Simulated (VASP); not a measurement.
**ScSi: which input changes matter**

Which changes to a sound input spoil a run on ScSi, which are harmless, and which give a warning? All runs use LDA. The start is a computed cell from the Materials Project.

Calculated with VASP 6.6.1; LDA; plane waves and PAW (Sc_sv, Si).

**1. The starting structure**

Symmetry: Cmcm, No. 63, orthorhombic system. Conventional cell: a = 3.994 Å, b = 9.907 Å, c = 3.667 Å, α = 90.00°, β = 90.00°, γ = 90.00°. Nearest to Sc lie 7 Si at 2.77 to 2.95 Å. Nearest to Si lie 2 Si at 2.43 Å and 7 Sc at 2.77 to 2.95 Å. Farther neighbours are not listed.

**2. Reference run**

A single point writes out density, ELF and potential. LDA, the lowest rung, knows the local density alone.

INCAR

```
SYSTEM = ScSi
PREC = Accurate
ENCUT = 400
EDIFF = 1E-06
NELM = 100
ISMEAR = -1
SIGMA = 0.05
LREAL = .FALSE.
ALGO = Normal
GGA = CA
NBANDS = 21
LASPH = .TRUE.
LORBIT = 11
LWAVE = .FALSE.
LCHARG = .TRUE.
ISIF = 2
LELF = .TRUE.
LVHAR = .TRUE.
```

POSCAR

```
ScSi
1.0
    1.9969585645     -4.9534918553      0.0000000000
    1.9969585645      4.9534918553      0.0000000000
    0.0000000000      0.0000000000      3.6674488900
Sc Si
2 2
Direct
    0.1392070300      0.8607929700      0.2500000000
    0.8607929700      0.1392070300      0.7500000000
    0.4194360600      0.5805639400      0.2500000000
    0.5805639400      0.4194360600      0.7500000000
```

KPOINTS

```
Automatic mesh
0
Gamma
6 6 6
0 0 0
```

Potentials, in the order of the species: Sc_sv and Si (LDA family, release 64).

Run with:

```sh
mpirun -np 4 vasp_std
```

Log:

```text
[banner, memory and clock lines left out]
running    4 mpi-ranks, on    1 nodes
 distrk:  each k-point on    4 cores,    1 groups
 distr:  one band on    1 cores,    4 groups

 POSCAR found type information on POSCAR ScSi
 POSCAR found :  2 types and       4 ions
 LDA part: xc-table for (Slater(with rela. corr.)+CA(PZ))
 , standard interpolation
|                                                                             |
|           W    W    AA    RRRRR   N    N  II  N    N   GGGG   !!!           |
|           W    W   A  A   R    R  NN   N  II  NN   N  G    G  !!!           |
|           W    W  A    A  R    R  N N  N  II  N N  N  G       !!!           |
|           W WW W  AAAAAA  RRRRR   N  N N  II  N  N N  G  GGG   !            |
|           WW  WW  A    A  R   R   N   NN  II  N   NN  G    G                |
|           W    W  A    A  R    R  N    N  II  N    N   GGGG   !!!           |
|                                                                             |
|     The number of bands has been changed from the values supplied in        |
|     The orbitals not found in the WAVECAR file will be initialized with     |
|     random numbers, which is usually adequate. For correlated               |
|     calculations, however, you should redo the groundstate calculation.     |
|     I found NBANDS = 21. Now, NBANDS = 24.                                  |
|                                                                             |

 POSCAR, INCAR and KPOINTS ok, starting setup
 FFT: planning ... GRIDC
 FFT: planning ... GRID_SOFT
 FFT: planning ... GRID
 WAVECAR not read
 entering main loop
       N       E                     dE             d eps       ncg     rms          rms(c)
DAV:   1     0.330231965352E+03    0.33023E+03   -0.11777E+04  2536   0.104E+03
DAV:   2    -0.120932096017E+02   -0.34233E+03   -0.33284E+03  3112   0.458E+02
DAV:   3    -0.315083345217E+02   -0.19415E+02   -0.18715E+02  4112   0.126E+02
DAV:   4    -0.319758932455E+02   -0.46756E+00   -0.46486E+00  4048   0.161E+01
DAV:   5    -0.319825512822E+02   -0.66580E-02   -0.66548E-02  3776   0.273E+00    0.120E+01
DAV:   6    -0.290879497602E+02    0.28946E+01   -0.92512E+00  3800   0.282E+01    0.390E+00
DAV:   7    -0.290247408139E+02    0.63209E-01   -0.54777E-01  4280   0.573E+00    0.216E+00
DAV:   8    -0.289899822939E+02    0.34759E-01   -0.75196E-02  3776   0.199E+00    0.327E-01
DAV:   9    -0.289880113135E+02    0.19710E-02   -0.15046E-02  3976   0.112E+00    0.187E-01
DAV:  10    -0.289879616377E+02    0.49676E-04   -0.13793E-03  3728   0.426E-01    0.112E-01
DAV:  11    -0.289879515271E+02    0.10111E-04   -0.46553E-04  3768   0.228E-01    0.562E-02
DAV:  12    -0.289879232194E+02    0.28308E-04   -0.10767E-04  3736   0.115E-01    0.574E-03
DAV:  13    -0.289879233579E+02   -0.13856E-06   -0.54755E-06  3432   0.204E-02
   1 F= -.28987923E+02 E0= -.28974174E+02  d E =-.274995E-01
```

It took 23 s on 4 MPI ranks of AMD EPYC 7R43, shared host; peak memory 0.42 GiB; 85 s of CPU time.

The logs omit lines about the potential files and the build; timing stands in the text.

Parts of OUTCAR (step 2):

```text
ion  position               nearest neighbor table
   1  0.139  0.861  0.250-   4 2.77   4 2.77   4 2.77   4 2.77   3 2.78   3 2.95   3 2.95   2 3.31
                             2 3.31
   2  0.861  0.139  0.750-   3 2.77   3 2.77   3 2.77   3 2.77   4 2.78   4 2.95   4 2.95   1 3.31
                             1 3.31
   3  0.419  0.581  0.250-   4 2.43   4 2.43   2 2.77   2 2.77   2 2.77   2 2.77   1 2.78   1 2.95
                             1 2.95
   4  0.581  0.419  0.750-   3 2.43   3 2.43   1 2.77   1 2.77   1 2.77   1 2.77   2 2.78   2 2.95
                             2 2.95

  LATTYP: Found a base centered orthorhombic cell.
 ALAT       =     3.9939171290
 B/A-ratio  =     2.4805180955
 C/A-ratio  =     0.9182586347

 Subroutine GETGRP returns: Found  8 space group operations
 (whereof  4 operations were pure point group operations)

The static configuration has the point symmetry C_2h.
 The point group associated with its full space group is D_2h.

 Found     52 irreducible k-points:

   k-points           NKPTS =     52   k-points in BZ     NKDIM =     52   number of bands    NBANDS=     24

   dimension x,y,z NGX =    36 NGY =   36 NGZ =   24
   dimension x,y,z NGXF=    72 NGYF=   72 NGZF=   48

   ENCUT  =  400.0 eV  29.40 Ry    5.42 a.u.   8.71  8.71  5.98*2*pi/ulx,y,z

   NELECT =      30.0000    total number of electrons

 k-points in reciprocal lattice and weights: Automatic mesh
   0.00000000  0.00000000  0.00000000       0.005
   0.16666667  0.00000000  0.00000000       0.019
   0.33333333 -0.00000000  0.00000000       0.019
   0.50000000 -0.00000000  0.00000000       0.009
   0.16666667  0.16666667  0.00000000       0.009
   0.33333333  0.16666667  0.00000000       0.019
   0.50000000  0.16666667  0.00000000       0.019
  -0.33333333  0.16666667  0.00000000       0.019
  -0.16666667  0.16666667  0.00000000       0.009
[...]
-0.33333333  0.33333333  0.50000000       0.009
   0.50000000  0.50000000  0.50000000       0.005

 average (electrostatic) potential at core
       1 -44.2735       2 -44.2735       3 -84.3308       4 -84.3308

 E-fermi :   6.1844

 k-point     1 :       0.0000    0.0000    0.0000
  band No.  band energies     occupation
    ...
     10       0.3572      2.00000
     11       3.0786      2.00000
     12       4.0440      2.00000
     13       4.7052      2.00000
     14       5.0903      2.00000
     15       6.2902      0.21528
     16       6.9232      0.00000
     17       7.5977      0.00000
     18       8.0923      0.00000
     19       8.1279      0.00000
    ...

 k-point     2 :       0.1667    0.0000    0.0000
  band No.  band energies     occupation
    ...
     10       0.4416      2.00000
     11       2.5543      2.00000
     12       4.0869      2.00000
     13       4.5557      2.00000
     14       4.9442      2.00000
     15       6.5705      0.00089
     16       6.9153      0.00000
     17       7.1765      0.00000
     18       7.5394      0.00000
     19       8.2921      0.00000
    ...

 k-point     3 :       0.3333   -0.0000    0.0000
  band No.  band energies     occupation
    ...
     10       0.5467      2.00000
     11       1.9283      2.00000
     12       3.6624      2.00000
     13       4.2408      2.00000
     14       4.5944      2.00000
     15       6.7225      0.00004
     16       6.9388      0.00000
     17       7.5251      0.00000
     18       7.5681      0.00000
     19       7.9426      0.00000
    ...

  Total       -2.7225426     -2.4779868     -2.1132813      0.0000000      0.0000000      0.0000000
  in kB      -60.1188534    -54.7186025    -46.6652207      0.0000000      0.0000000      0.0000000
  external PRESSURE =     -53.8342255 kB  Pullay stress =       0.0000000 kB

  energy-cutoff  :      400.00
  volume of cell :       72.56
      direct lattice vectors                 reciprocal lattice vectors
     1.996958565 -4.953491855  0.000000000     0.250380758 -0.100938896  0.000000000
     1.996958565  4.953491855  0.000000000     0.250380758  0.100938896  0.000000000
     0.000000000  0.000000000  3.667448890     0.000000000  0.000000000  0.272669103

 POSITION                                       TOTAL-FORCE (eV/Angst)
 -----------------------------------------------------------------------------------
      1.99696      3.57437      0.91686         0.000000      0.097988      0.000000
      1.99696     -3.57437      2.75059         0.000000     -0.097988     -0.000000
      1.99696      0.79815      0.91686         0.000000      0.057463     -0.000000
      1.99696     -0.79815      2.75059         0.000000     -0.057463      0.000000
 -----------------------------------------------------------------------------------
    total drift:                                0.000000      0.000000      0.000000

  FREE ENERGIE OF THE ION-ELECTRON SYSTEM (eV)
  ---------------------------------------------------
  free  energy   TOTEN  =       -28.9879233579 eV

  energy  without entropy=      -28.9604238966  energy(sigma->0) =      -28.97417363

 total charge
# of ion       s       p       d       tot
------------------------------------------
    1        2.186   6.149   1.154   9.489
    2        2.186   6.149   1.154   9.489
    3        0.769   0.939   0.000   1.708
    4        0.769   0.939   0.000   1.708
--------------------------------------------------
tot          5.911  14.176   2.308  22.395

[... 3 further parts left out ...]
```

The k-mesh is coarse for a metal. At this level the cell is under a tension of 5.4 GPa, so at these settings it is away from equilibrium.

This step gave:

```yaml
scf_cycles: 13
electrons: 30
bands: 24
irreducible_k_points: 52
symmetry_operations: 8
free_energy_toten: -28.99 eV
energy_at_zero_smearing: -28.97 eV
fermi_energy: 6.184 eV
pressure: -5.383 GPa
metallic: yes
```

Force by atom:

```
atom  x (eV/Å)  y (eV/Å)  z (eV/Å)    size
 Sc1    0.0000    0.0980    0.0000  0.0980
 Sc2    0.0000   -0.0980    0.0000  0.0980
 Si3    0.0000    0.0575    0.0000  0.0575
 Si4    0.0000   -0.0575    0.0000  0.0575
```

ELF in the bc plane of the conventional cell at fractional x = 0.000, with atoms of Sc and Si within 0.2 Å of it. It is the smooth field of the valence electrons, not physical close to the nuclei.

Values, 6 rows by 16 columns, each cell a mean:
```
0.21 0.19 0.13 0.16 0.40 0.53 0.52 0.63 0.63 0.47 0.74 0.55 0.28 0.67 0.62 0.19
0.26 0.33 0.23 0.27 0.39 0.38 0.34 0.49 0.39 0.20 0.69 0.54 0.40 0.80 0.77 0.29
0.18 0.15 0.15 0.13 0.40 0.62 0.61 0.69 0.71 0.58 0.75 0.54 0.21 0.53 0.47 0.15
0.14 0.51 0.70 0.39 0.39 0.77 0.52 0.57 0.66 0.54 0.54 0.46 0.21 0.12 0.16 0.23
0.18 0.69 0.82 0.55 0.38 0.76 0.30 0.29 0.52 0.36 0.36 0.40 0.30 0.23 0.30 0.32
0.13 0.38 0.56 0.29 0.39 0.76 0.61 0.66 0.72 0.61 0.62 0.49 0.17 0.15 0.16 0.18
```
Columns run along b (9.9 Å), rows up along c (3.7 Å), edges of the conventional cell, whose origin can differ from the input's. Atoms in or near the plane, at fractional coordinates: Sc at (0.86, 0.75), Sc at (0.14, 0.25), Si at (0.58, 0.75), Si at (0.42, 0.25).

Electrostatic potential energy in the bc plane of the conventional cell at fractional x = 0.000, with atoms of Sc and Si within 0.2 Å of it. With pseudopotentials it is smooth inside the atoms' cores, unlike the true potential.

Values in eV, 6 rows by 16 columns, each cell a mean:
```
  1   0  -2   1   3   2   0  -3 -26 -54 -19  -1  -9 -23 -21  -6
  1   2   2   3   3   3   2  -3 -49 -79 -37  -3 -14 -29 -28 -10
  1  -3  -5  -1   2   1  -3  -4 -16 -35 -11   0  -6 -18 -17  -4
 -3 -18 -24 -14  -1  -9 -49 -38  -5  -1   2   3   2  -1  -1   1
 -5 -24 -31 -19  -3 -20 -76 -65  -7   2   3   3   3   2   2   2
 -2 -14 -20 -10   0  -5 -31 -24  -5  -3   0   3   0  -5  -4   0
```
Columns run along b (9.9 Å; values clipped at the 3rd and 97th percentile), rows up along c (3.7 Å), edges of the conventional cell, whose origin can differ from the input's. Atoms in or near the plane, at fractional coordinates: Sc at (0.86, 0.75), Sc at (0.14, 0.25), Si at (0.58, 0.75), Si at (0.42, 0.25).

Valence density in the bc plane of the conventional cell at fractional x = 0.000, with atoms of Sc and Si within 0.2 Å of it. It is the smooth field of the valence electrons, not physical close to the nuclei.

Ten steps, logarithmic in the rise over the least value, from '0' (-0.1 e/Å³) to '9' (8.8 e/Å³), each cell a mean:
```
2222222222333344333323467642
2222222222223343234333699853
2222222222223332024334799863
2222222222233343334333688752
2233332223333444333322355432
2357753233334443333222222222
2479985333322333322222222222
2479985334311333222222222222
2368874333333433322222222222
2245543223334443333222233322
```
Columns run along b (9.9 Å), rows up along c (3.7 Å), edges of the conventional cell, whose origin can differ from the input's. Atoms in or near the plane, at fractional coordinates: Sc at (0.86, 0.75), Sc at (0.14, 0.25), Si at (0.58, 0.75), Si at (0.42, 0.25).

The pressure is -5.38 GPa and the largest force 0.098 eV/Å, so the cell is not at a minimum at these settings.

(Part 1 of 3 ends here.)

[Lines on the potential files, build, host, timing and source positions are cut from VASP's logs without a mark.]

[Logs are printed without paths, hosts, clocks, repeated set-up lines and the standing remarks that a program may print on its own settings, such as how far it seeks lower states.]

[Hosts, paths, dates, database ids (printed as entryN), source tags and the programs' standing remarks are cut or masked in the printed files.]

[A measured line is paired with the nearest computed mode of its activity, which favours agreement.]

[In band tables of VASP the shares of atoms and orbitals are scaled to a sum of 1 inside the atoms' spheres.]
